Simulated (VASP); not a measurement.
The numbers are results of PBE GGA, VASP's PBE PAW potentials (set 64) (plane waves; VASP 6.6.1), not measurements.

VASP ran on this input.

**INCAR**
```
# general
SYSTEM =Al4In4As8
PREC   =Accurate
ENCUT  =400
LREAL  =Auto   # projection in real space or not
LASPH  =T   # aspherical one-centre terms

# electronic loop
EDIFF  =1E-6
NELM   =100
ALGO   =Normal   # blocked Davidson
LMAXMIX=4

# smearing
ISMEAR =0   # Gaussian
SIGMA  =0.05

# functional
GGA    =PE   # PBE

# ions
IBRION =2
NSW    =60
ISIF   =3
EDIFFG =-0.02   # ionic stop

# output
LWAVE  =F
LCHARG =F
```

**KPOINTS**
```
Automatic
0
G
 3 3 3
0 0 0
```

**POSCAR**
```
Al4In4As8
1.0
 -0.0013529075   5.9552707198   5.9521133388
  5.9552707198  -0.0013529075   5.9521133388
  5.9539178123   5.9539178123   0.0000000000
Al As In
4 8 4
Cart
 11.9075515149   5.9542019214   5.9545825558
  2.9762824524   5.9545942660   8.9271813705
  5.9532413585   8.9315531722   8.9271813705
  5.9555548289   5.9522807951   5.9545825558
  1.4877122319   1.3580358446   1.4869710680
  4.5958819677   4.4662055804   1.4869710680
  4.5287342936   1.4251835193   4.4026468301
  7.3804542391   4.5273813861   4.4026468301
  1.4195996814   4.5343181309   4.5316173297
  4.5329652234   7.3748704012   4.5316173297
  4.4662055804   4.5958819677   7.4390844068
  7.3119536569   7.4416300442   7.4390844068
  8.9278772080   2.9799584172   5.9523388281
  5.9545942660   2.9762824524   8.9224843210
  8.9315531722   5.9532413586   8.9224843210
  8.9352291370   8.9265243005   5.9523388281
```

POTCAR, in this order: Al As In_d (PBE.64 set). Program: vasp_std.

The resulting files:

### OSZICAR
```
       N       E                     dE             d eps       ncg     rms          rms(c)
DAV:   1     0.762927228648E+03    0.76293E+03   -0.36993E+04   992   0.132E+03
DAV:   2     0.443812317693E+02   -0.71855E+03   -0.69738E+03  1026   0.346E+02
DAV:   3    -0.640960989692E+02   -0.10848E+03   -0.10454E+03  1242   0.154E+02
DAV:   4    -0.697724675842E+02   -0.56764E+01   -0.56471E+01  1224   0.363E+01
DAV:   5    -0.700087410988E+02   -0.23627E+00   -0.23605E+00  1448   0.737E+00    0.113E+01
DAV:   6    -0.681377607504E+02    0.18710E+01   -0.39637E+00  1340   0.149E+01    0.637E+00
DAV:   7    -0.679749723906E+02    0.16279E+00   -0.21008E+00  1504   0.510E+00    0.194E+00
DAV:   8    -0.679680400121E+02    0.69324E-02   -0.18853E-01  1412   0.295E+00    0.136E+00
DAV:   9    -0.679751469689E+02   -0.71070E-02   -0.24556E-02  1416   0.130E+00    0.305E-01
DAV:  10    -0.679754024206E+02   -0.25545E-03   -0.90886E-03  1412   0.788E-01    0.132E-01
DAV:  11    -0.679758889294E+02   -0.48651E-03   -0.12790E-03  1224   0.141E-01    0.663E-02
DAV:  12    -0.679759685214E+02   -0.79592E-04   -0.14602E-04  1458   0.601E-02    0.220E-02
DAV:  13    -0.679759732122E+02   -0.46909E-05   -0.12617E-05  1136   0.195E-02    0.956E-03
DAV:  14    -0.679759746668E+02   -0.14546E-05   -0.75892E-06   988   0.101E-02    0.346E-03
DAV:  15    -0.679759749477E+02   -0.28090E-06   -0.49453E-07   736   0.453E-03
   1 F= -.67975975E+02 E0= -.67975975E+02  d E =-.679760E+02
       N       E                     dE             d eps       ncg     rms          rms(c)
DAV:   1    -0.679768688451E+02   -0.89418E-03   -0.73239E-02  1538   0.149E+00    0.175E-01
DAV:   2    -0.679763486176E+02    0.52023E-03   -0.21967E-03  1378   0.444E-01    0.629E-02
DAV:   3    -0.679762518744E+02    0.96743E-04   -0.41620E-04  1384   0.177E-01    0.342E-02
DAV:   4    -0.679762551217E+02   -0.32473E-05   -0.29683E-05  1140   0.334E-02    0.234E-02
DAV:   5    -0.679762579104E+02   -0.27887E-05   -0.43571E-06  1024   0.167E-02    0.780E-03
DAV:   6    -0.679762598675E+02   -0.19571E-05   -0.16781E-06   662   0.874E-03    0.250E-03
DAV:   7    -0.679762602597E+02   -0.39221E-06   -0.62118E-07   586   0.730E-03
   2 F= -.67976260E+02 E0= -.67976260E+02  d E =-.285312E-03
```

File OUTCAR:
```
------------------------ aborting loop because EDIFF is reached ----------------------------------------
  FORCE on cell =-STRESS in cart. coord.  units (eV):
  Direction    XX          YY          ZZ          XY          YZ          ZX
  --------------------------------------------------------------------------------------
  Total        0.0264271      0.0264271      0.0266726     -0.0113056      0.0000000      0.0000000
  in kB        0.1003904      0.1003904      0.1013231     -0.0429472      0.0000000      0.0000000
  external PRESSURE =       0.1007013 kB  Pullay stress =       0.0000000 kB
  volume of cell :      421.76
      direct lattice vectors                 reciprocal lattice vectors
    -0.000986889  5.953238461  5.950196219    -0.083973980  0.083973980  0.084030842
     5.953238461 -0.000986889  5.950196219     0.083973980 -0.083973980  0.084030842
     5.952251571  5.952251571  0.000000000     0.084001826  0.084001826 -0.084030842
 POSITION                                       TOTAL-FORCE (eV/Angst)
 -----------------------------------------------------------------------------------
     11.90287      5.95389      5.95279        -0.010036      0.010036      0.000870
      2.97563      5.95275      8.92507         0.000000      0.000000      0.010444
      5.95176      8.92887      8.92507         0.000000      0.000000      0.010444
      5.95487      5.94963      5.95279         0.010036     -0.010036      0.000870
      1.48747      1.35800      1.48667         0.004764     -0.000620      0.000644
      4.59425      4.46478      1.48667         0.000620     -0.004764      0.000644
      4.52708      1.42517      4.40136        -0.001442      0.001442     -0.000492
      7.37841      4.52609      4.40136         0.001442     -0.001442     -0.000492
      1.41943      4.53282      4.53009         0.000700     -0.000700     -0.001325
      4.53184      7.37267      4.53009        -0.000700      0.000700     -0.001325
      4.46478      4.59425      7.43687        -0.004764      0.000620      0.000644
      7.31025      7.43972      7.43687        -0.000620      0.004764      0.000644
      8.92396      2.98054      5.95073        -0.009565      0.009565      0.002762
      5.95275      2.97563      8.91800        -0.000000     -0.000000     -0.013548
      8.92887      5.95176      8.91800        -0.000000     -0.000000     -0.013548
      8.93378      8.92298      5.95073         0.009565     -0.009565      0.002762
 -----------------------------------------------------------------------------------
    total drift:                                0.000001      0.000000      0.002914
  FREE ENERGIE OF THE ION-ELECTRON SYSTEM (eV)
  ---------------------------------------------------
  free  energy   TOTEN  =       -67.9762602597 eV

  energy  without entropy=      -67.9762602597  energy(sigma->0) =      -67.97626026

 reached required accuracy - stopping structural energy minimisation
```
(Selected blocks of OUTCAR.)

File CONTCAR:
```
Al4In4As8
   1.00000000000000
    -0.0009868890925807    5.9532384605151769    5.9501962193869984
     5.9532384605151769   -0.0009868890925807    5.9501962193869984
     5.9522515714225959    5.9522515714225959    0.0000000000000000
  Al              As              In
     4     8     4
Direct
     0.0006582077162996    0.9997780432734049    0.9997818744551433
     0.9999809645707178    0.4999809645707178    0.0000190354292822
     0.9999809645707178    0.4999809645707178    0.5000190354292822
     0.4997780432734049    0.5006582077162995    0.4997818744551433
     0.1140540776942298    0.1357982554078430    0.1140989120286549
     0.1140540776942298    0.1357982554078430    0.6360487548692724
     0.1093706126745501    0.6303289140464068    0.1301502366895260
     0.1303289140464068    0.6093706126745501    0.6301502366895261
     0.6421117203728733    0.1192231982633398    0.1193325406818934
     0.6192231982633398    0.1421117203728733    0.6193325406818935
     0.6357982554078431    0.6140540776942298    0.1360487548692723
     0.6357982554078431    0.6140540776942298    0.6140989120286549
     0.0009516444413026    0.9991374205589402    0.4999554675498760
     0.4993868216036463    0.9993868216036463    0.0006131783963537
     0.4993868216036463    0.9993868216036463    0.5006131783963537
     0.4991374205589402    0.5009516444413026    0.9999554675498760
```

OUTCAR:
```
 val. band max:        3.8675613452   @ k =   0.0000   0.0000   0.0000

 cond. band min:       4.3297359626   @ k =   0.0000   0.0000   0.0000


 Fermi energy:         4.0803715103

 k-point     1 :       0.0000    0.0000    0.0000
  band No.  band energies     occupation
      1     -10.4328      2.00000
      2     -10.4045      2.00000
      3     -10.3745      2.00000
      4     -10.3508      2.00000
      5     -10.3481      2.00000
      6     -10.3167      2.00000
      7     -10.2818      2.00000
      8     -10.2708      2.00000
      9     -10.2638      2.00000
     10     -10.2637      2.00000
     11     -10.2466      2.00000
     12     -10.2419      2.00000
     13     -10.2299      2.00000
     14     -10.2155      2.00000
     15     -10.2119      2.00000
     16     -10.1934      2.00000
     17     -10.1894      2.00000
     18     -10.1812      2.00000
     19     -10.1766      2.00000
     20     -10.1531      2.00000
     21      -7.7758      2.00000
     22      -6.5215      2.00000
     23      -6.4575      2.00000
     24      -6.4545      2.00000
     25      -6.4090      2.00000
     26      -5.9598      2.00000
     27      -5.9369      2.00000
     28      -5.9158      2.00000
     29      -1.7435      2.00000
     30      -1.7023      2.00000
     31      -1.6991      2.00000
     32      -1.6577      2.00000
     33      -1.6019      2.00000
     34      -1.5697      2.00000
     35      -1.5165      2.00000
     36       1.5613      2.00000
     37       1.5915      2.00000
     38       1.6487      2.00000
     39       1.6505      2.00000
     40       1.7313      2.00000
     41       1.7557      2.00000
     42       2.6836      2.00000
     43       2.7244      2.00000
     44       2.7834      2.00000
     45       2.8979      2.00000
     46       2.9753      2.00000
     47       3.0874      2.00000
     48       3.1577      2.00000
     49       3.1720      2.00000
     50       3.7520      2.00000
     51       3.8379      2.00000
...
```

Unless said otherwise, spin-orbit coupling is left out, though it shifts the bands of the heavy elements here.
